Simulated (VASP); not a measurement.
Method: r2SCAN meta-GGA, VASP's PBE PAW potentials (set 64) (plane waves; VASP 6.6.1).

A VASP calculation is set up with these files.

INCAR:
```
! general
SYSTEM =V
PREC   =Accurate
ENCUT  =480
LREAL  =.FALSE.
LASPH  =.TRUE.

! electronic loop
EDIFF  =1E-7
NELM   =100
ALGO   =Normal
LMAXMIX=4
LMIXTAU=.TRUE.

! smearing
ISMEAR =1
SIGMA  =0.1

! functional
METAGGA=R2SCAN

! ions
ISIF   =2

! output
LWAVE  =.FALSE.
LCHARG =.FALSE.
```

POSCAR:
```
V
1
   -1.4890856504     1.4890856504     1.4890856504
    1.4890856504    -1.4890856504     1.4890856504
    1.4890856504     1.4890856504    -1.4890856504
V
1
Direct
  0.0000000000   0.0000000000   0.0000000000
```

KPOINTS:
```
Automatic mesh
0
Gamma
16 16 16
0 0 0
```

POTCAR, in this order: V_sv (PBE.64 set). Program: vasp_std.

### Question
What does the run give for the energy per atom (σ→0), pressure, band gap (on the k-mesh)?

### Answer

- energy per atom (σ→0) = -14.126 eV/atom
- band gap (on the k-mesh) = none (metal, semimetal or under 0.01 eV)
- pressure = 1.63 GPa

File OSZICAR:
```
...
DAV:  14    -0.141261127379E+02    0.89166E-05   -0.33616E-06  2946   0.246E-02    0.177E-03
DAV:  15    -0.141261109069E+02    0.18309E-05   -0.19541E-07  2868   0.623E-03    0.765E-04
DAV:  16    -0.141261138624E+02   -0.29555E-05   -0.10987E-07  1982   0.432E-03    0.453E-04
DAV:  17    -0.141261130863E+02    0.77616E-06   -0.76108E-09  1460   0.119E-03    0.686E-05
DAV:  18    -0.141261132611E+02   -0.17483E-06   -0.54435E-10  1458   0.431E-04    0.526E-05
DAV:  19    -0.141261130253E+02    0.23579E-06   -0.60085E-10  1458   0.367E-04    0.136E-04
DAV:  20    -0.141261130837E+02   -0.58365E-07   -0.31780E-10  1462   0.260E-04
   1 F= -.14126113E+02 E0= -.14125818E+02  d E =-.885649E-03
```

The compound is V in the bcc structure. It was relaxed first with PBE, which changed the volume by -5 %, and not again with r2SCAN, so the pressure is r2SCAN's at the PBE geometry. The run is not spin-polarised, so no magnetic state was tried.
